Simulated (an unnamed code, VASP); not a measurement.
## ZnS in two plane-wave programs

One calculation is typed for both programs; each brings its own data sets. How far apart do they land? The cell is generated by rule, not measured, and may not be a known phase. The structure shown is the end of the unnamed-code relaxation below.

Program: the unnamed code. Level of theory: plane waves, with VASP 6.6.1 beside it; r2SCAN. Results are calculated unless marked as measured.

The structure was built from a prototype and need not be the compound's stable phase.

## Step 1: Set-up

The structure is tetragonal, space group I-4m2 (No. 119). The conventional cell has a = 4.002 Å, b = 4.002 Å, c = 5.051 Å, α = 90.00°, β = 90.00°, γ = 90.00°. Nearest to Zn lie 4 S at 2.37 Å. S has 4 Zn at 2.37 Å nearest. Farther neighbours and most contacts between anions are not listed.

## Step 2: unnamed code: relaxation, r2SCAN

The unnamed code runs on its default PAW (the set named soft_2) files.

This run makes the geometry at which the two programs are then compared.

Contents of input.yaml:

```yaml
crystal:
  lattice:
    - [4.002, 0.0, 0.0]
    - [0.0, 4.002, 0.0]
    - [0.0, 0.0, 5.3032221264]
  atoms:
    - { symbol: Zn, position: [0.0, 0.0, 0.0] }
    - { symbol: S, position: [0.5, 0.0, 0.25] }
    - { symbol: Zn, position: [0.5, 0.5, 0.5] }
    - { symbol: S, position: [0.0, 0.5, 0.75] }
kpoints:
  mp_grid: { grid: [6, 6, 4] }
scf:
  occupations: { method: fixed }
  max_iter: 120
hamiltonian:
  xc: r2scan
output: {}
relax:
  f_tol: 0.01
  max_steps: 40
  cell: { fix: [a, b, angles] }
```

On the command line:

```console
$ dft run input.yaml --threads 4 --pin off --max-ram 10240MiB --backend cpu --events-out ev --progress --plain --runs-dir out
```

Numbers of over 12 decimals in the logs are rounded to 6 here.

Log:

```text
Engine: dft, aarch64-unknown-linux-gnu
Pseudopotentials: kind: paw
Pseudopotential: Zn, paw, valence charge 12, recommended cutoff 500 eV (meta_gga), Zn.paw
Pseudopotential: S, paw, valence charge 6, recommended cutoff 500 eV (meta_gga), S.paw
Functional definition: r2SCAN
  parameter k0 = 0.174
  parameter k1 = 0.065
  parameter a1 = 4.9479
  exchange = r2scan_x(k0 = k0, k1 = k1, a1 = a1)
  correlation = r2scan_c
Crystal: 4 atoms, lattice volume = 84.936 Å³
Basis set: ecut = 500 eV, 2147 PW (Γ), exchange–correlation on 120×120×160 points (64 copies of the dense FFT grid, shifted against one another)
Bands: 22, of which v1, the nominal top of the filled ones, is band 18 counted from 1 (17 counted from 0)
Symmetry: 16 space group operations
Space group: I-4m2 (ITA 119), of the structure as read, at distance tolerance 4.4e-5 Å
k-points: 30 of 144 (time reversal used)
Non-local potential: Zn, projectors of the file, l = 0: 2, l = 1: 2, l = 2: 3, l = 3: 1
Non-local potential: S, projectors of the file, l = 0: 2, l = 1: 2, l = 2: 2
PAW form: soft (Blöchl's): semilocal exchange-correlation on the pseudo side does not see the compensation charge
PAW frozen core: Zn, regenerated for the run's functional (the file was generated under x = pbe(κ = 0.804, μ = 0.219515), c = pbe(β = 0.066725))
PAW frozen core: S, regenerated for the run's functional (the file was generated under x = pbe(κ = 0.804, μ = 0.219515), c = pbe(β = 0.066725))
PAW one-centre angular grid: Zn, 590 points (default); XC on 261 of its mesh's 2673 points in the sphere
PAW one-centre angular grid: S, 302 points (default); XC on 160 Gauss nodes
Initial density: superposition of atomic densities (neutral atoms: chi_scale 0, normalization atom), corrected by the library's trained network
Initial wavefunctions: pseudopotential atomic-orbital guess
Functional: x = r2scan, c = r2scan; τ floored in thin density (d = 2e-4 eV/Å³)
SCF iter   1: F=—  HF=-8466.757647 eV  |F-HF|=—  |Δ(HF+E_count)|=         —  Δρ=1.50e-2  dr2=9.20e-2  dr2_τ=9.92e-3  ethr=1.77e-3  ⟨swp⟩=4.8  Hψ=2712  notcnv=0  defer=48
preconditioner: auto → Resta (q_TF=auto, 2.365 Å⁻¹)  ε∞=5.8  [insulator: Δε(μ)=2.167 eV  Ē_g=11.064 eV  n_scr=18 (ndim 8)  ℏωp=24.2 eV  f_vac=0.041  ε∞_Penn≈5.8]
SCF iter   2: F=—  HF=-8466.750678 eV  |F-HF|=—  |Δ(HF+E_count)|=   6.97e-3  Δρ=2.34e-3  dr2=3.03e-3  dr2_τ=5.12e-4  ethr=2.56e-4  ⟨swp⟩=2.1  Hψ=1452  notcnv=0  defer=53
SCF iter   3: F=—  HF=-8466.747697 eV  |F-HF|=—  |Δ(HF+E_count)|=   2.98e-3  Δρ=3.16e-3  dr2=3.94e-3  dr2_τ=2.89e-5  ethr=8.43e-6  ⟨swp⟩=2.1  Hψ=1206  notcnv=0  defer=60
SCF iter   4: F=—  HF=-8466.747400 eV  |F-HF|=—  |Δ(HF+E_count)|=   2.97e-4  Δρ=7.56e-4  dr2=2.65e-4  dr2_τ=6.88e-6  ethr=8.43e-6  ⟨swp⟩=3.0  Hψ=996  notcnv=0  defer=60
SCF iter   5: F=—  HF=-8466.747431 eV  |F-HF|=—  |Δ(HF+E_count)|=   3.03e-5  Δρ=1.67e-4  dr2=2.16e-5  dr2_τ=5.11e-7  ethr=7.35e-7  ⟨swp⟩=2.0  Hψ=1183  notcnv=0
SCF iter   6: F=—  HF=-8466.747437 eV  |F-HF|=—  |Δ(HF+E_count)|=   6.38e-6  Δρ=4.46e-5  dr2=1.18e-6  dr2_τ=7.33e-9  ethr=6.01e-8  ⟨swp⟩=2.0  Hψ=1200  notcnv=0
SCF iter   7: F=-8466.747437 eV  HF=-8466.747437 eV  |F-HF|=1.96e-8  |Δ(HF+E_count)|=   4.68e-7  Δρ=8.17e-6  dr2=6.06e-8  dr2_τ=8.87e-10  ethr=2.78e-10  ⟨swp⟩=3.0  Hψ=2872  notcnv=0
SCF 1 converged in 7 iterations: F = -8466.747437 eV  dr2 = 6.06e-8
  greatest PAW one-centre occupation: 0.984 electrons in one spin orbital (limit 2), on the Zn atom at site 2 (counted from 0), in its partial waves of l = 2
relax step   1: F+E_penalty+E_count = -8466.74743747 eV  Δ(F+E_penalty+E_count) = +0.000e0 eV  max|allowed force component| = 1.639e-16 eV/Å  Δτ_max = 0.0000 Å  P = -5.471 GPa  Ω = 84.936 Å³  fix = [a, b, alpha, beta, gamma]  reactions: a -6.343, b -6.343 GPa  (7 SCF iters, dr2 threshold 1.00e-7 eV, accepted)
[...]
relax step   2: F+E_penalty+E_count = -8466.78879605 eV  Δ(F+E_penalty+E_count) = -4.136e-2 eV  max|allowed force component| = 6.765e-17 eV/Å  Δτ_max = 0.0000 Å  P = -3.833 GPa  Ω = 82.420 Å³  energy of the carried Pulay correction = +5.319e-4 eV  fix = [a, b, alpha, beta, gamma]  reactions: a -5.025, b -5.025 GPa  (7 SCF iters, dr2 threshold 4.00e-7 eV, accepted)
[...]
relax step   3: F+E_penalty+E_count = -8466.79607443 eV  Δ(F+E_penalty+E_count) = -7.278e-3 eV  max|allowed force component| = 9.454e-17 eV/Å  Δτ_max = 0.0000 Å  P = -2.665 GPa  Ω = 80.821 Å³  energy of the carried Pulay correction = +8.781e-4 eV  fix = [a, b, alpha, beta, gamma]  reactions: a -4.031, b -4.031 GPa  (7 SCF iters, dr2 threshold 4.00e-7 eV, accepted)
[...]
relax step   4: F+E_penalty+E_count = -8466.79607371 eV  Δ(F+E_penalty+E_count) = +7.202e-7 eV  max|allowed force component| = 5.378e-17 eV/Å  Δτ_max = 0.0000 Å  P = -2.719 GPa  Ω = 80.892 Å³  energy of the carried Pulay correction = +8.627e-4 eV  fix = [a, b, alpha, beta, gamma]  reactions: a -4.077, b -4.077 GPa  (6 SCF iters, dr2 threshold 1.13e-8 eV, accepted)
[...]
relax step   5: F+E_penalty+E_count = -8466.79540703 eV  Δ(F+E_penalty+E_count) = +6.667e-4 eV  max|allowed force component| = 7.633e-17 eV/Å  Δτ_max = 0.0000 Å  P = -2.727 GPa  Ω = 80.892 Å³  fix = [a, b, alpha, beta, gamma]  reactions: a -4.083, b -4.083 GPa  stress off target by 1.58e-2 GPa on what of the cell is left free  SCF on the basis re-selected at this cell (its energy is not comparable with the rows above)  (6 SCF iters)
basis re-selected at this cell: Δ(F+E_penalty+E_count) = +6.667e-4 eV, ΔP = -0.009 GPa vs the last step (what re-selecting the basis moved, of the pressure what is left beyond the Pulay correction that the steps carried, after the strain that the cell walked since its last selection, with what the two solves' SCF thresholds leave and, on support functions, any second-order correction that the steps lacked; it is no m [...]
SCF converged after 6 iterations
Free energy (F): -8466.795407 eV
Harris-Foulkes:  -8466.795407 eV  (|F-HF|=5.46e-12)
Internal energy: -8466.795407 eV  (E = F + TS)
E sigma→0 (E₀):  -8466.795407 eV
Fermi energy:    5.388143 eV
--- Per-component energies (eV) ---
  E_band       = -13.314215
  E_kinetic    = 473.119636
  E_local      = -4117.676544  (includes V_loc(G=0)·N_el)
  E_nonlocal   = 1293.995749
  E_hartree    = 1725.664301
  E_xc         = -430.362164
  E_vxc        = -294.743064  (∫ρ·V_xc dr)
  E_paw        = -4920.876402  (= ΣΔE_a)
  E_vpaw       = -833.922292  (= ΣTr[D̂ρ^β])
  E_aug_tail   = -0.000085  (compensation charges beyond the density's cutoff)
  E_vtau       = 14.583789  (kinetic-family band-sum trace: ∫τ·v_τ [+ j·A + Jᵃ·Aᵃ] dr)
  E_ewald      = -2490.075126
  E_core_change = -0.584771  (= ΣΔE_core)
  E_smearing   = -0.000000  (= −TS)
  E_closure    = 0.000000  (closes the sum)
  Σ components = -8466.795407   (vs F -8466.795407, Δ=0.00e0)
--- Forces (eV/Å), atoms counted from 1 ---
  atom   1  Zn     0.00000000    -0.00000000     0.00000000
  atom   2  S     -0.00000000     0.00000000    -0.00000000
  atom   3  Zn     0.00000000    -0.00000000     0.00000000
  atom   4  S     -0.00000000     0.00000000    -0.00000000
  max |Σ_I F_I| component: 9.37e-17 eV/Å
--- Stress (GPa, compression-positive) ---
       -4.083073      -0.000000      -0.000000
       -0.000000      -4.083073       0.000000
        0.000000       0.000000      -0.015756
  P = ⅓ Tr σ = -2.7273 GPa (-27.273 kbar)
--- Relaxed structure (4 steps of the walk, 4 accepted, 1 SCFs on fresh bases) ---
  F+E_penalty+E_count = -8466.79540703 eV   max|allowed force component| = 7.633e-17 eV/Å   (the final SCF, on the basis selected at the relaxed cell)
  cell:  # Å, volume = 80.8919 Å³
    - [4.002, 0, 0]
    - [0, 4.002, 0]
    - [0, 0, 5.050693]
  atoms:
    - { symbol: Zn, position: [0, 0, 0] }
    - { symbol: S, position: [0.5, 0, 0.25] }
    - { symbol: Zn, position: [0.5, 0.5, 0.5] }
    - { symbol: S, position: [0, 0.5, 0.750000] }
```

Run time: 16 s. Hardware: 4 threads of Arm Neoverse V1, shared host; peak memory 0.5 GiB.

Reading the cycles: dr2 is the Hartree energy of the density residual (eV), the measure of convergence; HF is the Harris–Foulkes estimate of the energy, which meets the free energy F at convergence.

## Step 3: VASP: single point, r2SCAN

The same cell, functional and mesh now go to VASP, with its own data sets.

Lines of VASP's logs that name or quote its potential files are left out.

Contents of INCAR:

```
SYSTEM = ZnS
PREC = Accurate
ENCUT = 550
EDIFF = 1E-06
NELM = 120
ISMEAR = 0
SIGMA = 0.01
LREAL = .FALSE.
ALGO = Normal
METAGGA = R2SCAN
LASPH = .TRUE.
NBANDS = 24
LORBIT = 11
LWAVE = .FALSE.
LCHARG = .FALSE.
ISIF = 2
GGA_COMPAT = .FALSE.
EFERMI = MIDGAP
LMIXTAU = .TRUE.
KPAR = 2
```

Contents of POSCAR:

```
ZnS
1.0
    4.0020000000      0.0000000000      0.0000000000
    0.0000000000      4.0020000000      0.0000000000
    0.0000000000      0.0000000000      5.0506933821
Zn S
2 2
Direct
    0.0000000000      0.0000000000      0.0000000000
    0.5000000000      0.5000000000      0.5000000000
    0.5000000000      0.0000000000      0.2500000000
    0.0000000000      0.5000000000      0.7500000000
```

Contents of KPOINTS:

```
Automatic mesh
0
Gamma
6 6 4
0 0 0
```

Potentials, in the order of the species: Zn and S (PBE family, release 64).

On the command line:

```console
$ mpirun -np 2 vasp_std
```

Log:

```text
[banner, memory and clock lines left out]
running    2 mpi-ranks, on    1 nodes
 distrk:  each k-point on    1 cores,    2 groups
 distr:  one band on    1 cores,    1 groups

 POSCAR found type information on POSCAR ZnS
 POSCAR found :  2 types and       4 ions
|                                                                             |
|               ----> ADVICE to this user running VASP <----                  |
|                                                                             |
|     You enforced a specific xc type in the INCAR file but a different       |
|     [... a line on the potential file left out ...]
|     I HOPE YOU KNOW WHAT YOU ARE DOING!                                     |
|                                                                             |

 LDA part: xc-table for (None), standard interpolation
 POSCAR, INCAR and KPOINTS ok, starting setup
 FFT: planning ... GRIDC
 FFT: planning ... GRID_SOFT
 FFT: planning ... GRID
 WAVECAR not read
 entering main loop
       N       E                     dE             d eps       ncg     rms          rms(c)
DAV:   1     0.215961036316E+03    0.21596E+03   -0.18335E+04  1440   0.191E+03
DAV:   2    -0.210566495319E+02   -0.23702E+03   -0.22860E+03  1544   0.381E+02
DAV:   3    -0.433566454358E+02   -0.22300E+02   -0.22162E+02  1800   0.116E+02
DAV:   4    -0.438043178163E+02   -0.44767E+00   -0.44738E+00  1664   0.171E+01
DAV:   5    -0.438115870085E+02   -0.72692E-02   -0.72687E-02  1784   0.202E+00    0.956E+00
DAV:   6    -0.390268529767E+02    0.47847E+01   -0.38098E+00  1736   0.493E+01    0.891E+00
DAV:   7    -0.371308708979E+02    0.18960E+01   -0.11374E+00  1440   0.136E+01    0.460E+00
DAV:   8    -0.375987563339E+02   -0.46789E+00   -0.81610E-01  1560   0.633E+00    0.132E+00
DAV:   9    -0.375491907653E+02    0.49566E-01   -0.29872E-01  1472   0.447E+00    0.872E-01
DAV:  10    -0.375937382588E+02   -0.44547E-01   -0.75478E-02  1456   0.236E+00    0.398E-01
DAV:  11    -0.376241838024E+02   -0.30446E-01   -0.29965E-02  1496   0.156E+00    0.155E-01
DAV:  12    -0.376093001729E+02    0.14884E-01   -0.12874E-02  1528   0.977E-01    0.147E-01
DAV:  13    -0.376270487789E+02   -0.17749E-01   -0.75544E-03  1488   0.727E-01    0.274E-02
DAV:  14    -0.376265859520E+02    0.46283E-03   -0.83515E-04  1704   0.280E-01    0.214E-02
DAV:  15    -0.376272485793E+02   -0.66263E-03   -0.35021E-04  1512   0.190E-01    0.828E-03
DAV:  16    -0.376272806175E+02   -0.32038E-04   -0.38501E-05  1760   0.477E-02    0.634E-03
DAV:  17    -0.376272815420E+02   -0.92451E-06   -0.71648E-07  1160   0.101E-02
   1 F= -.37627282E+02 E0= -.37627282E+02  d E =0.000000E+00
```

Parts of OUTCAR (step 3):

```text
ion  position               nearest neighbor table
   1  0.000  0.000  0.000-   3 2.37   4 2.37   4 2.37   3 2.37
   2  0.500  0.500  0.500-   3 2.37   4 2.37   3 2.37   4 2.37
   3  0.500  0.000  0.250-   1 2.37   2 2.37   2 2.37   1 2.37
   4  0.000  0.500  0.750-   1 2.37   2 2.37   1 2.37   2 2.37

  LATTYP: Found a simple tetragonal cell.
 ALAT       =     4.0020000000
 C/A-ratio  =     1.2620423244

 Subroutine GETGRP returns: Found  8 space group operations
 (whereof  8 operations were pure point group operations)

The static configuration has the point symmetry D_2d.

 Found     30 irreducible k-points:

   k-points           NKPTS =     30   k-points in BZ     NKDIM =     30   number of bands    NBANDS=     24

   dimension x,y,z NGX =    32 NGY =   32 NGZ =   40
   dimension x,y,z NGXF=    64 NGYF=   64 NGZF=   80

   ENCUT  =  550.0 eV  40.42 Ry    6.36 a.u.   7.65  7.65  9.66*2*pi/ulx,y,z

   NELECT =      36.0000    total number of electrons

 k-points in reciprocal lattice and weights: Automatic mesh
   0.00000000  0.00000000  0.00000000       0.007
   0.16666667  0.00000000  0.00000000       0.028
   0.33333333  0.00000000  0.00000000       0.028
   0.50000000  0.00000000  0.00000000       0.014
   0.16666667  0.16666667  0.00000000       0.028
   0.33333333  0.16666667  0.00000000       0.056
   0.50000000  0.16666667  0.00000000       0.028
   0.33333333  0.33333333  0.00000000       0.028
   0.50000000  0.33333333  0.00000000       0.028
[...]
0.50000000  0.33333333  0.50000000       0.028
   0.50000000  0.50000000  0.50000000       0.007

 average (electrostatic) potential at core
       1 -41.9690       2 -41.9690       3 -91.7649       4 -91.7649

 E-fermi :   2.9561

 k-point     1 :       0.0000    0.0000    0.0000
  band No.  band energies     occupation
    ...
     14      -0.9481      2.00000
     15      -0.9481      2.00000
     16       1.4763      2.00000
     17       1.4763      2.00000
     18       1.7978      2.00000
     19       4.1143      0.00000
     20       5.0790      0.00000
     21       5.3269      0.00000
     22       8.5965      0.00000
     23       8.6176      0.00000
    ...

 k-point     2 :       0.1667    0.0000    0.0000
  band No.  band energies     occupation
    ...
     14      -1.2712      2.00000
     15      -0.7561      2.00000
     16       0.4369      2.00000
     17       1.3579      2.00000
     18       1.4188      2.00000
     19       5.0523      0.00000
     20       5.3758      0.00000
     21       6.3362      0.00000
     22       8.4144      0.00000
     23       8.7909      0.00000
    ...

 k-point     3 :       0.3333    0.0000    0.0000
  band No.  band energies     occupation
    ...
     14      -1.2176      2.00000
     15      -1.0604      2.00000
     16      -0.2507      2.00000
     17       0.4840      2.00000
     18       0.9874      2.00000
     19       5.9195      0.00000
     20       6.2079      0.00000
     21       8.2576      0.00000
     22       8.4910      0.00000
     23       9.2450      0.00000
    ...

  Total       -2.0152255     -2.0152255      0.0359090      0.0000000      0.0000000      0.0000000
  in kB      -39.9143492    -39.9143492      0.7112287      0.0000000      0.0000000      0.0000000
  external PRESSURE =     -26.3724899 kB  Pullay stress =       0.0000000 kB

  energy-cutoff  :      550.00
  volume of cell :       80.89
      direct lattice vectors                 reciprocal lattice vectors
     4.002000000  0.000000000  0.000000000     0.249875062  0.000000000  0.000000000
     0.000000000  4.002000000  0.000000000     0.000000000  0.249875062  0.000000000
     0.000000000  0.000000000  5.050693382     0.000000000  0.000000000  0.197992617

 POSITION                                       TOTAL-FORCE (eV/Angst)
 -----------------------------------------------------------------------------------
      0.00000      0.00000      0.00000         0.000000     -0.000000     -0.000000
      2.00100      2.00100      2.52535        -0.000000      0.000000      0.000000
      2.00100      0.00000      1.26267         0.000000      0.000000     -0.000000
      0.00000      2.00100      3.78802         0.000000      0.000000     -0.000000
 -----------------------------------------------------------------------------------
    total drift:                                0.000000      0.000000     -0.000000

  FREE ENERGIE OF THE ION-ELECTRON SYSTEM (eV)
  ---------------------------------------------------
  free  energy   TOTEN  =       -37.6272815420 eV

  energy  without entropy=      -37.6272815420  energy(sigma->0) =      -37.62728154

 total charge
# of ion       s       p       d       tot
------------------------------------------
    1        0.490   0.445   9.815  10.750
    2        0.490   0.445   9.815  10.750
    3        1.304   2.449   0.000   3.753
    4        1.304   2.449   0.000   3.753
--------------------------------------------------
tot          3.588   5.788  19.629  29.006

[... 3 further parts left out ...]
```

The run ends at a pressure of -2.64 GPa.

## Step 4: Comparison

Known differences besides the potentials themselves: VASP keeps PBE cores, the unnamed code makes them for the functional; fixed occupations in the unnamed code, narrow Gaussian smearing in VASP; the cutoff is 500 eV in the unnamed code and 550 eV in VASP; the unnamed code's pressure holds a Pulay correction, VASP's none. Total energies have different zeros and are not compared.

Compared:

| quantity | unnamed code | VASP | difference |
| --- | --- | --- | --- |
| pressure (GPa) | -2.73 | -2.64 | -0.09 |
| gap on the k mesh (eV) | 2.308 | 2.317 | -0.009 |

A gap on the mesh is an upper bound, since the band edges may lie between its points.

## Step 5: Results

| Quantity | Value |
| --- | --- |
| difference in gap on the k mesh (single point, r2SCAN) | -0.0089 eV |

In words: The difference in gap on the k mesh is -0.0089 eV (single point, r2SCAN), within the 0.08 eV picked in this series as the mark of a large difference. How closely two codes agree says nothing of how well the functional describes the real material.

[Lines on the potential files, build, host, timing and source positions are cut from VASP's logs without a mark.]

[Logs are printed without paths, hosts, clocks, repeated set-up lines and the standing remarks that a program may print on its own settings, such as how far it seeks lower states.]

[Hosts, paths, dates, database ids (printed as entryN), source tags and the programs' standing remarks are cut or masked in the printed files.]

[VASP runs that did not converge can be left out without a line of their own.]
